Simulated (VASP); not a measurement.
A 71-atom supercell of SnO2 (rutile) holds O vacancy in charge state +0. It is relaxed twice, with the total moment held at 0 and at 2 μB. Calculation: PBE GGA, VASP's PBE PAW potentials (set 64) (plane waves; VASP). Numerical set-up: PREC = Normal, LREAL = Auto, ISYM = 0, EDIFF = 1E-5, 400 eV cut-off, 1×1×1 Γ-centred mesh, Gaussian smearing of 0.050 eV, potentials Sn O.

The supercell is sampled at Γ alone, which is coarse: total energies, pressure and levels can be off, energies of defects by several tenths of an eV.

### Question
Which spin state lies lower, and by how much?

### Answer
The state with 0 μB lies lower, by 1.83 eV.

The cell is a supercell with a defect, built from SnO2 (rutile).
